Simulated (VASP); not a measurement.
Level of theory: PBE GGA, VASP's PBE PAW potentials (set 64) (plane waves; VASP).

VASP ran on this input.

### INCAR
```
# general
SYSTEM  = Sn
PREC    = Accurate
ENCUT   = 400   # plane-wave cut-off (eV)
LREAL   = F   # projection in real space or not
LASPH   = T
ISYM    = -1

# electronic loop
EDIFF   = 1E-6   # SCF stop (eV)
NELM    = 100   # most electronic steps
ALGO    = Normal
LMAXMIX = 4   # l cut-off of mixed one-centre charges

# smearing
ISMEAR  = 0   # Gaussian
SIGMA   = 0.05

# functional
GGA     = PE

# ions
ISIF    = 2

# output
LWAVE   = F
LCHARG  = F
```

### POSCAR
```
Sn
1
    0.0000000000     3.1572570000     3.3144260000
    3.2057970000     0.0000000000     3.3144260000
    3.2057970000     3.1572570000     0.0000000000
Sn
2
Direct
  0.0000000000   0.0000000000   0.0000000000
  0.2450510000   0.2549490000   0.2549490000
```

File KPOINTS:
```
Automatic mesh
0
Gamma
7 7 7
0 0 0
```

POTCAR, in this order: Sn_d (PBE.64 set). Program: vasp_std.

Output

File OUTCAR:
```
 ion  position               nearest neighbor table
   1  0.000  0.000  0.000-   2 2.78   2 2.78   2 2.81   2 2.81
   2  0.245  0.255  0.255-   1 2.78   1 2.78   1 2.81   1 2.81
 Subroutine IBZKPT returns following result:
 Found    343 irreducible k-points:

 Following reciprocal coordinates:
            Coordinates               Weight
  0.000000  0.000000  0.000000      1.000000
  0.142857  0.000000  0.000000      1.000000
  0.285714  0.000000  0.000000      1.000000
  0.428571 -0.000000 -0.000000      1.000000
 -0.428571  0.000000  0.000000      1.000000
 -0.285714 -0.000000 -0.000000      1.000000
 -0.142857 -0.000000 -0.000000      1.000000
  0.000000  0.142857  0.000000      1.000000
  0.142857  0.142857  0.000000      1.000000
  0.285714  0.142857  0.000000      1.000000
  0.428571  0.142857  0.000000      1.000000
 -0.428571  0.142857 -0.000000      1.000000
 -0.285714  0.142857 -0.000000      1.000000
 -0.142857  0.142857 -0.000000      1.000000
  0.000000  0.285714 -0.000000      1.000000
  0.142857  0.285714  0.000000      1.000000
  0.285714  0.285714  0.000000      1.000000
...
```

**OSZICAR**
```
       N       E                     dE             d eps       ncg     rms          rms(c)
DAV:   1     0.192728839550E+03    0.19273E+03   -0.13270E+04 12368   0.194E+03
DAV:   2     0.105130320304E+02   -0.18222E+03   -0.18021E+03 12366   0.404E+02
DAV:   3    -0.708908561704E+01   -0.17602E+02   -0.17476E+02 13674   0.138E+02
DAV:   4    -0.763073735545E+01   -0.54165E+00   -0.54100E+00 13864   0.268E+01
DAV:   5    -0.765185043654E+01   -0.21113E-01   -0.21112E-01 16648   0.481E+00    0.335E+00
DAV:   6    -0.760556357407E+01    0.46287E-01   -0.30989E-02 14716   0.241E+00    0.196E+00
DAV:   7    -0.758308126786E+01    0.22482E-01   -0.55245E-02 12920   0.262E+00    0.174E-01
DAV:   8    -0.758496965771E+01   -0.18884E-02   -0.57125E-03 13186   0.977E-01    0.622E-02
DAV:   9    -0.758538009589E+01   -0.41044E-03   -0.55098E-04 15734   0.232E-01    0.188E-02
DAV:  10    -0.758539820432E+01   -0.18108E-04   -0.56832E-05 13770   0.929E-02    0.637E-03
DAV:  11    -0.758540206659E+01   -0.38623E-05   -0.63172E-06 10382   0.213E-02    0.163E-03
DAV:  12    -0.758540256407E+01   -0.49748E-06   -0.46801E-07  8334   0.122E-02
   1 F= -.75854026E+01 E0= -.75852681E+01  d E =-.269023E-03
```

**OUTCAR**
```
------------------------ aborting loop because EDIFF is reached ----------------------------------------
  FORCE on cell =-STRESS in cart. coord.  units (eV):
  Direction    XX          YY          ZZ          XY          YZ          ZX
  --------------------------------------------------------------------------------------
  Total        1.8205078      2.0032589      1.3707654      0.0000451     -0.3384919      0.0000473
  in kB       43.4729248     47.8369402     32.7332725      0.0010778     -8.0830374      0.0011297
  external PRESSURE =      41.3477125 kB  Pullay stress =       0.0000000 kB
  volume of cell :       67.09
      direct lattice vectors                 reciprocal lattice vectors
     0.000000000  3.157257000  3.314426000    -0.155967455  0.158365315  0.150855684
     3.205797000  0.000000000  3.314426000     0.155967455 -0.158365315  0.150855684
     3.205797000  3.157257000  0.000000000     0.155967455  0.158365315 -0.150855684
 POSITION                                       TOTAL-FORCE (eV/Angst)
 -----------------------------------------------------------------------------------
      0.00000      0.00000      0.00000         0.262997     -0.000008     -0.000003
      1.63463      1.57863      1.65721        -0.262997      0.000008      0.000003
 -----------------------------------------------------------------------------------
    total drift:                                0.000222      0.000017      0.000006
  FREE ENERGIE OF THE ION-ELECTRON SYSTEM (eV)
  ---------------------------------------------------
  free  energy   TOTEN  =        -7.5854025641 eV

  energy  without entropy=       -7.5851335408  energy(sigma->0) =       -7.58526805
```
(Selected blocks of OUTCAR.)

The compound is Sn in the diamond structure, grey tin, stable below 13 °C. The cell is strained out of its cubic shape and was not relaxed at this level, and atoms are displaced from their ideal sites, so the stress and forces are those of a distorted crystal. The run is one of a series of settings (ISYM = -1 against the base run), some of them coarse on purpose.
